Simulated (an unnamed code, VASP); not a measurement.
# Hf16Sb (Hf(0001)-c(4x2)-Sb, hcp site) in two plane-wave programs, part 2 of 3

One calculation is typed for both programs; each brings its own data sets. How far apart do they land? Of the first pair: The structure shown is the start of the unnamed-code relaxation below; VASP solves that cell, so the two are compared at the walk's first step.

VASP 6.6.1 and the unnamed code.

So far: The starting structure; the unnamed code: relaxation, PBE with D3(BJ).

**3. VASP: single point, PBE with D3(BJ), start cell, pair 1**

Level of this step: PBE with D3(BJ); plane waves and PAW (Hf_pv, Sb) (VASP).

The same cell, functional, mesh and smearing now go to VASP, with its own data sets.

Lines of VASP's logs that name or quote its potential files are left out.

INCAR

```
SYSTEM = Hf16Sb
PREC = Accurate
ENCUT = 400
EDIFF = 1E-06
NELM = 120
ISMEAR = -1
SIGMA = 0.1
LREAL = .FALSE.
ALGO = Normal
GGA = PE
IVDW = 12
NBANDS = 102
LASPH = .TRUE.
LORBIT = 11
LWAVE = .FALSE.
LCHARG = .FALSE.
ISIF = 2
LDIPOL = .TRUE.
IDIPOL = 3
DIPOL = 0.5 0.5 0.464
LVHAR = .TRUE.
GGA_COMPAT = .FALSE.
NELMDL = -8
KPAR = 4
```

POSCAR

```
Hf16Sb
1.0
    6.4000000000      0.0000000000      0.0000000000
    0.0000000000      5.5425625842      0.0000000000
    0.0000000000      0.0000000000     27.2090637575
Hf Sb
16 1
Direct
    0.0000000000      0.3333333583      0.3123959014
    0.2500000000      0.8333333056      0.3123959014
    0.5000000000      0.3333333583      0.3123959014
    0.7500000000      0.8333333056      0.3123959014
    0.0000000000      0.0000000000      0.4054237256
    0.2500000000      0.4999999473      0.4054237256
    0.5000000000      0.0000000000      0.4054237256
    0.7500000000      0.4999999473      0.4054237256
    0.0000000000      0.3333333583      0.4984515499
    0.2500000000      0.8333333056      0.4984515499
    0.5000000000      0.3333333583      0.4984515499
    0.7500000000      0.8333333056      0.4984515499
    0.0000000000      0.0000000000      0.5914793741
    0.2500000000      0.4999999473      0.5914793741
    0.5000000000      0.0000000000      0.5914793741
    0.7500000000      0.4999999473      0.5914793741
    0.5000000000      0.3333333583      0.6876041075
```

KPOINTS

```
Automatic mesh
0
Gamma
5 5 1
0 0 0
```

PAW data sets: Hf_pv and Sb (PBE family, release 64).

Started as:

```console
$ mpirun -np 4 vasp_std
```

Numbers of over 12 decimals in the logs are rounded to 6 here.

The log of the run:

```text
[banner, memory and clock lines left out]
running    4 mpi-ranks, on    1 nodes
 distrk:  each k-point on    1 cores,    4 groups
 distr:  one band on    1 cores,    1 groups

 POSCAR found type information on POSCAR HfSb
 POSCAR found :  2 types and      17 ions
|                                                                             |
|               ----> ADVICE to this user running VASP <----                  |
|                                                                             |
|     You have a (more or less) 'large supercell' and for larger cells it     |
|     might be more efficient to use real-space projection operators.         |
|     Therefore, try LREAL= Auto in the INCAR file.                           |
|     Mind: For very accurate calculation, you might also keep the            |
|     reciprocal projection scheme (i.e. LREAL=.FALSE.).                      |
|                                                                             |

 LDA part: xc-table for (Slater+PW92), standard interpolation
 POSCAR, INCAR and KPOINTS ok, starting setup
 FFT: planning ... GRIDC
 FFT: planning ... GRID_SOFT
 FFT: planning ... GRID
 WAVECAR not read
 entering main loop
       N       E                     dE             d eps       ncg     rms          rms(c)
DAV:   1     0.691317395280E+03    0.69132E+03   -0.79388E+04  2460   0.110E+03
DAV:   2    -0.104411596328E+03   -0.79573E+03   -0.77237E+03  2180   0.291E+02
DAV:   3    -0.163684964878E+03   -0.59273E+02   -0.56463E+02  2280   0.567E+01
DAV:   4    -0.168075133194E+03   -0.43902E+01   -0.42244E+01  2632   0.130E+01
DAV:   5    -0.168269299616E+03   -0.19417E+00   -0.19035E+00  2480   0.251E+00
DAV:   6    -0.168284608021E+03   -0.15308E-01   -0.15099E-01  2624   0.590E-01
DAV:   7    -0.168285535179E+03   -0.92716E-03   -0.91780E-03  2496   0.133E-01
DAV:   8    -0.168285630460E+03   -0.95281E-04   -0.94528E-04  2608   0.323E-02    0.183E+02
DAV:   9    -0.186944543531E+03   -0.18659E+02   -0.14748E+02  2490   0.293E+01    0.970E+01
DAV:  10    -0.460858750393E+03   -0.27391E+03   -0.32513E+03  2490   0.661E+01    0.118E+02
DAV:  11    -0.348804804304E+03    0.11205E+03   -0.29609E+03  2634   0.599E+01    0.126E+02
DAV:  12    -0.184173337722E+03    0.16463E+03   -0.65237E+02  2536   0.367E+01    0.981E+01
DAV:  13    -0.171883534555E+03    0.12290E+02   -0.19425E+02  2512   0.183E+01    0.728E+01
DAV:  14    -0.164139511908E+03    0.77440E+01   -0.36163E+01  2496   0.909E+00    0.545E+01
[...]
DAV:  53    -0.156368560001E+03    0.66246E-04   -0.88896E-05  2440   0.304E-02    0.409E-01
DAV:  54    -0.156368302682E+03    0.25732E-03   -0.73556E-04  2312   0.713E-02    0.199E-01
DAV:  55    -0.156368313746E+03   -0.11064E-04   -0.16148E-04  2264   0.507E-02    0.124E-01
DAV:  56    -0.156368336876E+03   -0.23130E-04   -0.60278E-05  2360   0.191E-02    0.154E-01
DAV:  57    -0.156368304077E+03    0.32798E-04   -0.28479E-05  1968   0.125E-02    0.106E-01
DAV:  58    -0.156368290811E+03    0.13266E-04   -0.39843E-05  2216   0.173E-02    0.402E-02
DAV:  59    -0.156368291999E+03   -0.11877E-05   -0.12605E-05  2560   0.108E-02    0.521E-02
DAV:  60    -0.156368292183E+03   -0.18382E-06   -0.85770E-07  1192   0.280E-03
   1 F= -.16199381E+03 E0= -.16162724E+03  d E =-.733151E+00
```

From OUTCAR (step 3):

```text
ion  position               nearest neighbor table
   1  0.000  0.333  0.312-   6 3.13   8 3.13   5 3.13   4 3.20   2 3.20   3 3.20   3 3.20   4 3.20
                             2 3.20
   2  0.250  0.833  0.312-   5 3.13   7 3.13   6 3.13   3 3.20   1 3.20   4 3.20   4 3.20   3 3.20
                             1 3.20
   3  0.500  0.333  0.312-   6 3.13   8 3.13   7 3.13   4 3.20   2 3.20   1 3.20   1 3.20   4 3.20
                             2 3.20
   4  0.750  0.833  0.312-   5 3.13   7 3.13   8 3.13   3 3.20   1 3.20   2 3.20   2 3.20   3 3.20
                             1 3.20
   5  0.000  0.000  0.405-   2 3.13   4 3.13  10 3.13  12 3.13   1 3.13   9 3.13   8 3.20   6 3.20
                             7 3.20   7 3.20   8 3.20   6 3.20
   6  0.250  0.500  0.405-   1 3.13   3 3.13   9 3.13  11 3.13   2 3.13  10 3.13   7 3.20   5 3.20
                             8 3.20   8 3.20   5 3.20   7 3.20
   7  0.500  0.000  0.405-   2 3.13   4 3.13  10 3.13  12 3.13   3 3.13  11 3.13   8 3.20   6 3.20
                             5 3.20   5 3.20   8 3.20   6 3.20
   8  0.750  0.500  0.405-   1 3.13   3 3.13   9 3.13  11 3.13   4 3.13  12 3.13   7 3.20   5 3.20
                             6 3.20   6 3.20   5 3.20   7 3.20
   9  0.000  0.333  0.498-  14 3.13  16 3.13   6 3.13   8 3.13  13 3.13   5 3.13  12 3.20  10 3.20
                            11 3.20  11 3.20  12 3.20  10 3.20
  10  0.250  0.833  0.498-  13 3.13  15 3.13   5 3.13   7 3.13  14 3.13   6 3.13  11 3.20   9 3.20
                            12 3.20  12 3.20   9 3.20  11 3.20
  11  0.500  0.333  0.498-  14 3.13  16 3.13   6 3.13   8 3.13  15 3.13   7 3.13  12 3.20  10 3.20
                             9 3.20   9 3.20  12 3.20  10 3.20
  12  0.750  0.833  0.498-  13 3.13  15 3.13   5 3.13   7 3.13  16 3.13   8 3.13  11 3.20   9 3.20
                            10 3.20  10 3.20   9 3.20  11 3.20
  13  0.000  0.000  0.591-  10 3.13  12 3.13   9 3.13  14 3.20  16 3.20  15 3.20  15 3.20  16 3.20
                            14 3.20
  14  0.250  0.500  0.591-   9 3.13  11 3.13  10 3.13  13 3.20  15 3.20  16 3.20  16 3.20  15 3.20
                            13 3.20  17 3.20
  15  0.500  0.000  0.591-  10 3.13  12 3.13  11 3.13  14 3.20  16 3.20  13 3.20  13 3.20  16 3.20
                            14 3.20  17 3.20
  16  0.750  0.500  0.591-   9 3.13  11 3.13  12 3.13  13 3.20  15 3.20  14 3.20  14 3.20  15 3.20
                            13 3.20  17 3.20
  17  0.500  0.333  0.688-  14 3.20  16 3.20  15 3.20

  LATTYP: Found a simple orthorhombic cell.
 ALAT       =     5.5425625842
 B/A-ratio  =     1.1547005384
 C/A-ratio  =     4.9091125890

 Subroutine GETGRP returns: Found  2 space group operations
 (whereof  2 operations were pure point group operations)

The static configuration has the point symmetry C_1h.

 Found      9 irreducible k-points:

   k-points           NKPTS =      9   k-points in BZ     NKDIM =      9   number of bands    NBANDS=    102

   dimension x,y,z NGX =    42 NGY =   36 NGZ =  180
   dimension x,y,z NGXF=    84 NGYF=   72 NGZF=  360

   ENCUT  =  400.0 eV  29.40 Ry    5.42 a.u.  10.44  9.04 44.37*2*pi/ulx,y,z

   NELECT =     165.0000    total number of electrons

 k-points in reciprocal lattice and weights: Automatic mesh
   0.00000000  0.00000000  0.00000000       0.040
   0.20000000  0.00000000  0.00000000       0.080
   0.40000000  0.00000000  0.00000000       0.080
   0.00000000  0.20000000  0.00000000       0.080
   0.20000000  0.20000000  0.00000000       0.160
   0.40000000  0.20000000  0.00000000       0.160
   0.00000000  0.40000000  0.00000000       0.080
   0.20000000  0.40000000  0.00000000       0.160
   0.40000000  0.40000000  0.00000000       0.160

 dipolmoment           0.000000      0.000000      0.066928 electrons x Angstroem

 average (electrostatic) potential at core
       1 -43.2575       2 -43.2556       3 -43.2584       4 -43.2556       5 -42.7663
       6 -42.7615       7 -42.7706       8 -42.7615       9 -42.8038      10 -42.8136
      11 -42.7677      12 -42.8136      13 -43.3777      14 -43.2032      15 -43.2641
      16 -43.2032      17 -92.7968

 E-fermi :  -0.5735

 k-point     1 :       0.0000    0.0000    0.0000
  band No.  band energies     occupation
    ...
     77      -1.1385      1.99299
     78      -1.1041      1.99013
     79      -1.0584      1.98446
     80      -0.6962      1.54657
     81      -0.6079      1.17038
     82      -0.3887      0.27235
     83      -0.3863      0.26665
     84      -0.3551      0.20248
     85      -0.3525      0.19780
     86      -0.2485      0.07464
    ...

 k-point     2 :       0.2000    0.0000    0.0000
  band No.  band energies     occupation
    ...
     78      -1.1686      1.99481
     79      -0.7548      1.71957
     80      -0.7168      1.61476
     81      -0.6414      1.32728
     82      -0.5183      0.73096
     83      -0.4542      0.46555
     84      -0.3610      0.21353
     85      -0.3480      0.18982
     86      -0.2761      0.09723
     87      -0.2226      0.05811
    ...

 k-point     3 :       0.4000    0.0000    0.0000
  band No.  band energies     occupation
    ...
     81      -0.6894      1.52257
     82      -0.6877      1.51637
     83      -0.6368      1.30635
     84      -0.6181      1.21953
     85      -0.5073      0.68077
     86      -0.4010      0.30248
     87      -0.3639      0.21905
     88      -0.3614      0.21418
     89      -0.2323      0.06389
     90      -0.1729      0.03577
    ...

 Edisp (eV)   -5.62552

  Total     -14.94027   -14.92598   -17.78478     0.00000     0.09635     0.00000
  in kB     -24.80076   -24.77703   -29.52263     0.00000     0.15994     0.00000
  external pressure =      -26.37 kB  Pullay stress =        0.00 kB

  energy-cutoff  :      400.00
  volume of cell :      965.17
      direct lattice vectors                 reciprocal lattice vectors
     6.400000000  0.000000000  0.000000000     0.156250000  0.000000000  0.000000000
     0.000000000  5.542562584  0.000000000     0.000000000  0.180421959  0.000000000
     0.000000000  0.000000000 27.209063758     0.000000000  0.000000000  0.036752459

 POSITION                                       TOTAL-FORCE (eV/Angst)
 -----------------------------------------------------------------------------------
      0.00000      1.84752      8.50000         0.000000      0.012882      0.675714
      1.60000      4.61880      8.50000         0.003264     -0.009278      0.674333
      3.20000      1.84752      8.50000         0.000000     -0.014461      0.701735
      4.80000      4.61880      8.50000        -0.003264     -0.009278      0.674333
      0.00000      0.00000     11.03120         0.000000     -0.012887     -0.711543
      1.60000      2.77128     11.03120        -0.045766      0.026356     -0.750140
      3.20000      0.00000     11.03120         0.000000     -0.021829     -0.679854
      4.80000      2.77128     11.03120         0.045766      0.026356     -0.750140
      0.00000      1.84752     13.56240         0.000000     -0.130618      0.554229
      1.60000      4.61880     13.56240        -0.115237      0.073528      0.580916
      3.20000      1.84752     13.56240         0.000000     -0.010380      0.561070
      4.80000      4.61880     13.56240         0.115237      0.073528      0.580916
      0.00000      0.00000     16.09360         0.000000     -0.032222     -0.454075
      1.60000      2.77128     16.09360         0.466638     -0.172664      0.173019
      3.20000      0.00000     16.09360         0.000000      0.354504      0.201461
      4.80000      2.77128     16.09360        -0.466638     -0.172664      0.173019
      3.20000      1.84752     18.70906         0.000000      0.019130     -2.204994
 -----------------------------------------------------------------------------------
    total drift:                                0.000000      0.000031      0.002656

  FREE ENERGIE OF THE ION-ELECTRON SYSTEM (eV)
  ---------------------------------------------------
  free  energy   TOTEN  =      -161.9938145082 eV

  energy  without entropy=     -161.2606631189  energy(sigma->0) =     -161.62723881

 vacuum level on the upper side and lower side of the slab         4.123         3.781

 total charge
# of ion       s       p       d       tot
------------------------------------------
    1        0.410   6.262   1.484   8.155
    2        0.409   6.261   1.484   8.155
    3        0.410   6.262   1.483   8.155
    4        0.409   6.261   1.484   8.155
    5        0.391   6.388   1.540   8.319
    6        0.391   6.388   1.540   8.319
    7        0.391   6.384   1.543   8.318
    8        0.391   6.388   1.540   8.319
    9        0.393   6.389   1.536   8.318
   10        0.393   6.388   1.536   8.317
   11        0.390   6.393   1.542   8.325
   12        0.393   6.388   1.536   8.317
   13        0.405   6.254   1.490   8.149
   14        0.388   6.308   1.485   8.181
   15        0.386   6.306   1.485   8.178
   16        0.388   6.308   1.485   8.181
   17        1.201   1.132   0.011   2.344
--------------------------------------------------
tot          7.541 102.463  24.204 134.207

[... 3 further parts left out ...]
```

This run has no spin polarisation. Its electron count is odd, so without a moment it is a metal by construction.

**4. Comparison**

Known differences besides the potentials themselves: the data sets hold 431 valence electrons in the unnamed code (on its default PAW (the set named soft_2) files) and 165 in VASP; the cutoff is 420 eV in the unnamed code and 400 eV in VASP. Total energies have different zeros and are not compared.

Forces on 8 of the 17 atoms, those with the largest forces and the largest differences (eV/Å; atoms numbered as in POSCAR):

```csv
atom,"unnamed code x, y, z","VASP x, y, z"
Hf1,"0.000, 0.013, 0.640","0.000, 0.013, 0.676"
Hf3,"0.000, -0.014, 0.666","0.000, -0.014, 0.702"
Hf5,"0.000, -0.012, -0.704","0.000, -0.013, -0.712"
Hf6,"-0.045, 0.026, -0.742","-0.046, 0.026, -0.750"
Hf7,"0.000, -0.022, -0.672","0.000, -0.022, -0.680"
Hf8,"0.045, 0.026, -0.742","0.046, 0.026, -0.750"
Hf13,"0.000, -0.032, -0.416","0.000, -0.032, -0.454"
Sb17,"0.000, 0.019, -2.190","0.000, 0.019, -2.205"
```

The forces differ by 13 meV/Å r.m.s., which is 2.9 % of the r.m.s. force of 0.467 eV/Å (both taken over all components). VASP's last cycles still show a density residual of 5e-03, so its state may not be settled. Where the cell holds vacuum, a pressure given here is an average over it and none of the material.

**5. The unnamed code: relaxation, PBE with D3(BJ)**

This run makes the geometry at which the two programs are then compared.

The structure compared here is the end of the unnamed-code relaxation.

This is the run of step 2 again, met here at its other cell.

[end of part 2 of 3]

[Lines on the potential files, build, host, timing and source positions are cut from VASP's logs without a mark.]

[Logs are printed without paths, hosts, clocks, repeated set-up lines and the standing remarks that a program may print on its own settings, such as how far it seeks lower states.]

[Hosts, paths, dates, database ids (printed as entryN), source tags and the programs' standing remarks are cut or masked in the printed files.]

[VASP runs that did not converge can be left out without a line of their own.]
